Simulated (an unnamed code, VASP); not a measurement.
**LaN in two plane-wave programs**

Wanted: the spread between two codes on one cell, functional and k mesh. The cell is generated by rule, not measured, and may not be a known phase. The cell is taken from a series of runs on this material, whose earlier steps may have relaxed or scaled it; both programs get it as it stands.

Program: the unnamed code. Level of theory: plane waves, with VASP 6.6.1 beside it; zone-centre phonons at PBEsol. Results are calculated unless marked as measured.

The structure was built from a prototype and need not be the compound's stable phase.

## Step 1: The starting structure

Symmetry: P-6m2, No. 187, hexagonal system. Conventional cell: a = 3.518 Å, b = 3.518 Å, c = 3.204 Å, α = 90.00°, β = 90.00°, γ = 120.00°. Nearest to La lie 6 N at 2.59 Å. Nearest to N lie 6 La at 2.59 Å. Farther neighbours and most contacts between anions are not listed.

## Step 2: VASP: zone-centre phonons, PBEsol

Second derivatives magnify differences that forces hide, and they need a tight electronic threshold.

Lines of VASP's logs that name or quote its potential files are left out.

The input, INCAR:

```
SYSTEM = LaN
PREC = Accurate
ENCUT = 600
EDIFF = 1E-08
NELM = 200
ISMEAR = 1
SIGMA = 0.15
LREAL = .FALSE.
ALGO = Normal
GGA = PS
NBANDS = 14
LASPH = .TRUE.
LORBIT = 11
LWAVE = .FALSE.
LCHARG = .FALSE.
ISIF = 2
IBRION = 8
GGA_COMPAT = .FALSE.
LMAXMIX = 6
KPAR = 2
```

The input, POSCAR:

```
LaN
1.0
    3.5183387472      0.0000000000      0.0000000000
   -1.7591693736      3.0469707342      0.0000000000
    0.0000000000      0.0000000000      3.2040330360
La N
1 1
Direct
    0.0000000000      0.0000000000      0.0000000000
    0.3333333333      0.6666666667      0.5000000000
```

The input, KPOINTS:

```
Automatic mesh
0
Gamma
12 12 12
0 0 0
```

Potentials, in the order of the species: La and N (PBE family, release 64).

Launch:

```
$ mpirun -np 2 vasp_std
```

Numbers of over 12 decimals in the logs are rounded to 6 here.

What it wrote:

```text
[banner, memory and clock lines left out]
running    2 mpi-ranks, on    1 nodes
 distrk:  each k-point on    1 cores,    2 groups
 distr:  one band on    1 cores,    1 groups

 POSCAR found type information on POSCAR LaN
 POSCAR found :  2 types and       2 ions
|                                                                             |
|               ----> ADVICE to this user running VASP <----                  |
|                                                                             |
|     You enforced a specific xc type in the INCAR file but a different       |
|     [... a line on the potential file left out ...]
|     I HOPE YOU KNOW WHAT YOU ARE DOING!                                     |
|                                                                             |

 LDA part: xc-table for (Slater+PW92), standard interpolation
 POSCAR, INCAR and KPOINTS ok, starting setup
 FFT: planning ... GRIDC
 FFT: planning ... GRID_SOFT
 FFT: planning ... GRID
 WAVECAR not read
 entering main loop
       N       E                     dE             d eps       ncg     rms          rms(c)
DAV:   1     0.134603237875E+03    0.13460E+03   -0.67617E+03  3916   0.195E+03
DAV:   2     0.141227789642E+01   -0.13319E+03   -0.12128E+03  4740   0.253E+02
DAV:   3    -0.176635368774E+02   -0.19076E+02   -0.17857E+02  5592   0.120E+02
DAV:   4    -0.184962216296E+02   -0.83268E+00   -0.81798E+00  6164   0.228E+01
DAV:   5    -0.185554532056E+02   -0.59232E-01   -0.59177E-01  5982   0.562E+00    0.872E+00
DAV:   6    -0.165999789093E+02    0.19555E+01   -0.21802E+01  7008   0.286E+01    0.551E+00
DAV:   7    -0.162849764184E+02    0.31500E+00   -0.22167E+00  7006   0.138E+01    0.224E+00
DAV:   8    -0.162467999101E+02    0.38177E-01   -0.11779E-01  5754   0.320E+00    0.399E-01
DAV:   9    -0.162478294017E+02   -0.10295E-02   -0.85057E-03  6968   0.897E-01    0.261E-01
DAV:  10    -0.162481961792E+02   -0.36678E-03   -0.16596E-03  6334   0.352E-01    0.613E-02
DAV:  11    -0.162481609352E+02    0.35244E-04   -0.77128E-04  6336   0.175E-01    0.304E-02
DAV:  12    -0.162481723782E+02   -0.11443E-04   -0.61172E-05  6252   0.702E-02    0.167E-02
DAV:  13    -0.162481867628E+02   -0.14385E-04   -0.85650E-05  5384   0.741E-02    0.846E-03
DAV:  14    -0.162481882093E+02   -0.14465E-05   -0.16600E-05  7076   0.296E-02    0.597E-03
DAV:  15    -0.162481889503E+02   -0.74104E-06   -0.49594E-06  5366   0.202E-02    0.458E-03
DAV:  16    -0.162481889327E+02    0.17552E-07   -0.28636E-06  7160   0.120E-02    0.200E-03
DAV:  17    -0.162481888857E+02    0.47064E-07   -0.39006E-07  5508   0.553E-03    0.736E-04
DAV:  18    -0.162481889008E+02   -0.15138E-07   -0.57733E-08  6106   0.278E-03    0.188E-04
DAV:  19    -0.162481888970E+02    0.38306E-08   -0.44183E-09  3188   0.769E-04
   1 F= -.16248189E+02 E0= -.16248153E+02  d E =-.107211E-03
 Linear response reoptimize wavefunctions to high precision
DAV:   1    -0.162481889048E+02   -0.77873E-08   -0.57209E-09  5508   0.938E-04
DAV:   2    -0.162481889048E+02    0.45475E-12   -0.16491E-10  3212   0.111E-04
 Linear response DOF=           4
 Linear response progress:
  Degree of freedom:   1/  4
       N       E                     dE             d eps       ncg     rms          rms(c)
RMM:   1    -0.215187414253E+00   -0.21519E+00   -0.92755E-01 23991   0.400E+01
RMM:   2    -0.240646239922E+00   -0.25459E-01   -0.79736E-02 24504   0.344E+00    0.129E-01
RMM:   3    -0.243255883784E+00   -0.26096E-02   -0.33707E-02 32312   0.133E+00    0.745E-02
RMM:   4    -0.244612898946E+00   -0.13570E-02   -0.94665E-03 36521   0.525E-01    0.652E-02
RMM:   5    -0.245852249944E+00   -0.12394E-02   -0.22115E-03 33296   0.325E-01    0.187E-02
RMM:   6    -0.246215194662E+00   -0.36294E-03   -0.10633E-03 39170   0.172E-01    0.115E-02
RMM:   7    -0.246164848176E+00    0.50346E-04   -0.38384E-04 36433   0.113E-01    0.105E-02
RMM:   8    -0.246357075936E+00   -0.19223E-03   -0.13748E-04 38211   0.681E-02    0.522E-03
RMM:   9    -0.246461420903E+00   -0.10434E-03   -0.63736E-05 38450   0.466E-02    0.748E-04
RMM:  10    -0.246458138461E+00    0.32824E-05   -0.23538E-05 38540   0.271E-02    0.181E-03
RMM:  11    -0.246475835736E+00   -0.17697E-04   -0.11019E-05 38126   0.195E-02    0.334E-04
RMM:  12    -0.246467607026E+00    0.82287E-05   -0.49507E-06 38346   0.125E-02    0.420E-04
RMM:  13    -0.246469513500E+00   -0.19065E-05   -0.37015E-06 38387   0.864E-03    0.556E-04
RMM:  14    -0.246470644202E+00   -0.11307E-05   -0.22798E-06 39025   0.615E-03    0.682E-04
[...]
RMM:  25    -0.246485581830E+00   -0.30871E-06   -0.92200E-08 37805   0.970E-04    0.973E-05
RMM:  26    -0.246485046668E+00    0.53516E-06   -0.10877E-07 35692   0.933E-04    0.363E-05
RMM:  27    -0.246484772929E+00    0.27374E-06   -0.76929E-08 37724   0.874E-04    0.788E-06
RMM:  28    -0.246484855076E+00   -0.82147E-07   -0.56783E-08 36686   0.837E-04    0.113E-05
RMM:  29    -0.246484839551E+00    0.15524E-07   -0.45140E-08 38108   0.806E-04    0.677E-06
RMM:  30    -0.246484876439E+00   -0.36888E-07   -0.38917E-08 36151   0.789E-04    0.711E-06
RMM:  31    -0.246484836235E+00    0.40204E-07   -0.33993E-08 37024   0.774E-04    0.124E-06
RMM:  32    -0.246484836723E+00   -0.48799E-09   -0.29289E-08 37671   0.760E-04    0.672E-07
 first order change of Fermi-energy   0.10399E-03
[...]
RMM:   7    -0.239177798688E+00    0.13153E-03   -0.47794E-04 12168   0.122E-01    0.131E-02
RMM:   8    -0.239385889520E+00   -0.20809E-03   -0.14726E-04 13079   0.698E-02    0.721E-03
RMM:   9    -0.239503179089E+00   -0.11729E-03   -0.83601E-05 13814   0.471E-02    0.179E-03
RMM:  10    -0.239568233878E+00   -0.65055E-04   -0.30048E-05 13527   0.319E-02    0.100E-03
RMM:  11    -0.239544015580E+00    0.24218E-04   -0.16117E-05 13571   0.193E-02    0.135E-03
RMM:  12    -0.239552101151E+00   -0.80856E-05   -0.71380E-06 14025   0.131E-02    0.115E-03
RMM:  13    -0.239557509925E+00   -0.54088E-05   -0.46358E-06 14078   0.914E-03    0.852E-04
RMM:  14    -0.239567639881E+00   -0.10130E-04   -0.24381E-06 13372   0.686E-03    0.292E-04
[...]
RMM:  20    -0.239572198216E+00   -0.65914E-06   -0.17400E-07 13686   0.157E-03    0.614E-05
RMM:  21    -0.239572151929E+00    0.46287E-07   -0.14692E-07 13907   0.134E-03    0.422E-05
RMM:  22    -0.239572085405E+00    0.66524E-07   -0.90424E-08 13380   0.119E-03    0.279E-05
RMM:  23    -0.239572414157E+00   -0.32875E-06   -0.75039E-08 13240   0.110E-03    0.215E-05
RMM:  24    -0.239572286720E+00    0.12744E-06   -0.48697E-08 13808   0.999E-04    0.149E-05
RMM:  25    -0.239572445924E+00   -0.15920E-06   -0.44161E-08 13450   0.939E-04    0.578E-06
RMM:  26    -0.239572501127E+00   -0.55203E-07   -0.30876E-08 14296   0.888E-04    0.301E-06
RMM:  27    -0.239572496686E+00    0.44408E-08   -0.25542E-08 13301   0.848E-04    0.417E-06
 first order change of Fermi-energy  -0.22972E-02
 force on displaced ion       1 direction 3 :   0.000   0.000   1.549
 Linear response progress:
  Degree of freedom:   3/  4
       N       E                     dE             d eps       ncg     rms          rms(c)
RMM:   1    -0.236230408600E+00   -0.23623E+00    0.47451E-02 34826   0.278E+00
RMM:   2    -0.229355539951E+00    0.68749E-02   -0.12243E-02 22415   0.136E+00    0.136E-01
RMM:   3    -0.231138504568E+00   -0.17830E-02   -0.29169E-03 30231   0.390E-01    0.708E-02
RMM:   4    -0.232539673383E+00   -0.14012E-02   -0.13431E-03 30953   0.278E-01    0.242E-02
RMM:   5    -0.232547572750E+00   -0.78994E-05   -0.26505E-04 33890   0.909E-02    0.852E-03
RMM:   6    -0.232635517858E+00   -0.87945E-04   -0.11017E-04 34424   0.468E-02    0.382E-03
RMM:   7    -0.232612366346E+00    0.23152E-04   -0.33791E-05 37096   0.266E-02    0.228E-03
RMM:   8    -0.232634124004E+00   -0.21758E-04   -0.11898E-05 34770   0.170E-02    0.651E-04
RMM:   9    -0.232639488324E+00   -0.53643E-05   -0.52387E-06 37343   0.944E-03    0.829E-04
RMM:  10    -0.232641540168E+00   -0.20518E-05   -0.26282E-06 35133   0.619E-03    0.294E-04
RMM:  11    -0.232640767160E+00    0.77301E-06   -0.28491E-06 38018   0.375E-03    0.133E-04
RMM:  12    -0.232640794866E+00   -0.27706E-07   -0.26288E-06 36066   0.244E-03    0.116E-04
RMM:  13    -0.232640645032E+00    0.14983E-06   -0.17843E-06 37617   0.168E-03    0.452E-05
RMM:  14    -0.232640645924E+00   -0.89151E-09   -0.15812E-06 36203   0.120E-03    0.292E-05
RMM:  15    -0.232640677671E+00   -0.31748E-07   -0.95994E-07 37366   0.901E-04    0.680E-06
RMM:  16    -0.232640726685E+00   -0.49014E-07   -0.77989E-07 36737   0.714E-04    0.435E-06
RMM:  17    -0.232640731270E+00   -0.45851E-08   -0.53576E-07 37305   0.585E-04    0.580E-06
RMM:  18    -0.232640719342E+00    0.11928E-07   -0.38696E-07 36195   0.514E-04    0.191E-05
RMM:  19    -0.232640718333E+00    0.10090E-08   -0.28220E-07 36173   0.459E-04    0.369E-05
RMM:  20    -0.232640743263E+00   -0.24930E-07   -0.19657E-07 36319   0.427E-04    0.293E-05
RMM:  21    -0.232640748954E+00   -0.56907E-08   -0.15868E-07 37347   0.399E-04    0.276E-05
RMM:  22    -0.232640751421E+00   -0.24671E-08   -0.12156E-07 36388   0.381E-04    0.285E-05
RMM:  23    -0.232640748263E+00    0.31584E-08   -0.81881E-08 35448   0.368E-04    0.314E-05
 first order change of Fermi-energy  -0.89771E-04
 force on displaced ion       2 direction 1 :  -1.616  -0.000   0.000
 Linear response progress:
  Degree of freedom:   4/  4
       N       E                     dE             d eps       ncg     rms          rms(c)
RMM:   1    -0.235322880528E+00   -0.23532E+00    0.49001E-02 13283   0.273E+00
RMM:   2    -0.228832408360E+00    0.64905E-02   -0.11782E-02  8646   0.130E+00    0.149E-01
RMM:   3    -0.230820050405E+00   -0.19876E-02   -0.39142E-03 11265   0.408E-01    0.808E-02
RMM:   4    -0.232204311718E+00   -0.13843E-02   -0.16589E-03 11297   0.299E-01    0.278E-02
RMM:   5    -0.232286597666E+00   -0.82286E-04   -0.35643E-04 12236   0.106E-01    0.853E-03
RMM:   6    -0.232416258073E+00   -0.12966E-03   -0.18051E-04 13067   0.545E-02    0.422E-03
RMM:   7    -0.232400926378E+00    0.15332E-04   -0.42284E-05 13120   0.312E-02    0.293E-03
RMM:   8    -0.232420050721E+00   -0.19124E-04   -0.13885E-05 12577   0.206E-02    0.160E-03
RMM:   9    -0.232419465108E+00    0.58561E-06   -0.43893E-06 13687   0.109E-02    0.107E-03
RMM:  10    -0.232420640793E+00   -0.11757E-05   -0.19851E-06 13015   0.680E-03    0.471E-04
RMM:  11    -0.232420517540E+00    0.12325E-06   -0.49996E-06 13809   0.408E-03    0.468E-04
RMM:  12    -0.232421456717E+00   -0.93918E-06   -0.39960E-06 12698   0.290E-03    0.944E-05
RMM:  13    -0.232420369452E+00    0.10873E-05   -0.50586E-06 13786   0.179E-03    0.459E-05
RMM:  14    -0.232420214547E+00    0.15490E-06   -0.21672E-06 13217   0.132E-03    0.145E-05
RMM:  15    -0.232420089786E+00    0.12476E-06   -0.25545E-06 13743   0.978E-04    0.247E-05
RMM:  16    -0.232420077987E+00    0.11799E-07   -0.98228E-07 13276   0.777E-04    0.109E-05
RMM:  17    -0.232420053514E+00    0.24473E-07   -0.10726E-06 13593   0.644E-04    0.423E-06
RMM:  18    -0.232420057290E+00   -0.37764E-08   -0.60302E-07 13634   0.567E-04    0.578E-06
RMM:  19    -0.232420059749E+00   -0.24593E-08   -0.50463E-07 13365   0.511E-04    0.460E-06
RMM:  20    -0.232420091421E+00   -0.31671E-07   -0.27614E-07 12813   0.488E-04    0.119E-05
RMM:  21    -0.232420089393E+00    0.20273E-08   -0.31056E-07 12630   0.464E-04    0.131E-05
RMM:  22    -0.232420092690E+00   -0.32962E-08   -0.12021E-07 12868   0.441E-04    0.217E-06
RMM:  23    -0.232420094667E+00   -0.19777E-08   -0.17749E-07 13258   0.426E-04    0.350E-06
RMM:  24    -0.232420097153E+00   -0.24858E-08   -0.61834E-08 12963   0.417E-04    0.243E-06
 first order change of Fermi-energy   0.30616E-02
 force on displaced ion       2 direction 3 :  -0.000   0.000   1.548
 Linear response finished
```

Hardware: 2 MPI ranks of Intel Xeon Platinum 8559C (Emerald Rapids), shared host.

From OUTCAR (step 2):

```text
ion  position               nearest neighbor table
   1  0.000  0.000  0.000-   2 2.59   2 2.59   2 2.59   2 2.59   2 2.59   2 2.59
   2  0.333  0.667  0.500-   1 2.59   1 2.59   1 2.59   1 2.59   1 2.59   1 2.59

  LATTYP: Found a hexagonal cell.
 ALAT       =     3.5183387472
 C/A-ratio  =     0.9106664441

 Subroutine GETGRP returns: Found 12 space group operations
 (whereof 12 operations were pure point group operations)

The static configuration has the point symmetry D_3h.

 Found    133 irreducible k-points:

   k-points           NKPTS =    133   k-points in BZ     NKDIM =    133   number of bands    NBANDS=     14

   dimension x,y,z NGX =    28 NGY =   28 NGZ =   28
   dimension x,y,z NGXF=    56 NGYF=   56 NGZF=   56

   ENCUT  =  600.0 eV  44.10 Ry    6.64 a.u.   7.03  7.03  6.40*2*pi/ulx,y,z

   NELECT =      16.0000    total number of electrons

 k-points in reciprocal lattice and weights: Automatic mesh
   0.00000000  0.00000000  0.00000000       0.001
   0.08333333  0.00000000  0.00000000       0.003
   0.16666667  0.00000000  0.00000000       0.003
   0.25000000  0.00000000  0.00000000       0.003
   0.33333333  0.00000000  0.00000000       0.003
   0.41666667 -0.00000000  0.00000000       0.003
   0.50000000  0.00000000  0.00000000       0.002
   0.08333333  0.08333333  0.00000000       0.003
   0.16666667  0.08333333  0.00000000       0.007
[...]
0.33333333  0.25000000  0.50000000       0.007
   0.33333333  0.33333333  0.50000000       0.001

 average (electrostatic) potential at core
       1 -93.4112       2 -57.9002

  Total       -0.0317225     -0.0317225     -0.0352286      0.0000000      0.0000000      0.0000000
  in kB       -1.4797053     -1.4797053     -1.6432476      0.0000000      0.0000000      0.0000000
  external PRESSURE =      -1.5342194 kB  Pullay stress =       0.0000000 kB

  energy-cutoff  :      600.00
  volume of cell :       34.35
      direct lattice vectors                 reciprocal lattice vectors
     3.518338747  0.000000000  0.000000000     0.284225048  0.164097408  0.000000000
    -1.759169374  3.046970734  0.000000000     0.000000000  0.328194816  0.000000000
     0.000000000  0.000000000  3.204033036     0.000000000  0.000000000  0.312106645

 POSITION                                       TOTAL-FORCE (eV/Angst)
 -----------------------------------------------------------------------------------
      0.00000      0.00000      0.00000         0.000000      0.000000      0.000000
     -0.00000      2.03131      1.60202        -0.000000     -0.000000      0.000000
 -----------------------------------------------------------------------------------
    total drift:                                0.000000     -0.000000     -0.000000

 Eigenvectors and eigenvalues of the dynamical matrix
 ----------------------------------------------------

   1 f  =    5.573344 THz    35.018354 2PiTHz  185.906751 cm-1    23.049489 meV
             X         Y         Z           dx          dy          dz
      0.000000  0.000000  0.000000     0.000000    0.303350    0.000000
     -0.000000  2.031314  1.602017     0.000000   -0.952879    0.000000

   2 f  =    5.573344 THz    35.018354 2PiTHz  185.906751 cm-1    23.049489 meV
             X         Y         Z           dx          dy          dz
      0.000000  0.000000  0.000000     0.303350    0.000000   -0.000000
     -0.000000  2.031314  1.602017    -0.952879   -0.000000    0.000000

   3 f  =    0.000597 THz     0.003752 2PiTHz    0.019920 cm-1     0.002470 meV
             X         Y         Z           dx          dy          dz
      0.000000  0.000000  0.000000    -0.000000    0.000000   -0.953083
     -0.000000  2.031314  1.602017     0.000000    0.000000   -0.302708

   4 f/i=    0.004363 THz     0.027413 2PiTHz    0.145534 cm-1     0.018044 meV
             X         Y         Z           dx          dy          dz
      0.000000  0.000000  0.000000     0.119269   -0.945386    0.000000
     -0.000000  2.031314  1.602017     0.037969   -0.300964    0.000000

   5 f/i=    0.004363 THz     0.027413 2PiTHz    0.145534 cm-1     0.018044 meV
             X         Y         Z           dx          dy          dz
      0.000000  0.000000  0.000000     0.945386    0.119269    0.000000
     -0.000000  2.031314  1.602017     0.300964    0.037969    0.000000

   6 f/i=    5.454564 THz    34.272038 2PiTHz  181.944679 cm-1    22.558255 meV
             X         Y         Z           dx          dy          dz
      0.000000  0.000000  0.000000    -0.000000    0.000000   -0.302708
     -0.000000  2.031314  1.602017     0.000000    0.000000    0.953083

 ELASTIC MODULI CONTR FROM IONIC RELAXATION (kBar)
 Direction    XX          YY          ZZ          XY          YZ          ZX
 --------------------------------------------------------------------------------
 XX          -4.3269      4.3269      0.0000     -0.0000      0.0000      0.0000
 YY           4.3269     -4.3269      0.0000      0.0000      0.0000      0.0000
 ZZ           0.0000      0.0000      0.0000      0.0000      0.0000      0.0000
 XY          -0.0000      0.0000      0.0000     -4.3269      0.0000      0.0000
 YZ           0.0000      0.0000      0.0000      0.0000      0.0000      0.0000
 ZX           0.0000      0.0000      0.0000      0.0000      0.0000      0.0000
 --------------------------------------------------------------------------------
```

Energies printed during the response cycles are not total energies of the cell. The PAW data sets were made with PBE, which is usual practice but a small mismatch for other functionals.

(Part 1 of 2 ends here.)

[Lines on the potential files, build, host, timing and source positions are cut from VASP's logs without a mark.]

[Logs are printed without paths, hosts, clocks, repeated set-up lines and the standing remarks that a program may print on its own settings, such as how far it seeks lower states.]

[Hosts, paths, dates, database ids (printed as entryN), source tags and the programs' standing remarks are cut or masked in the printed files.]
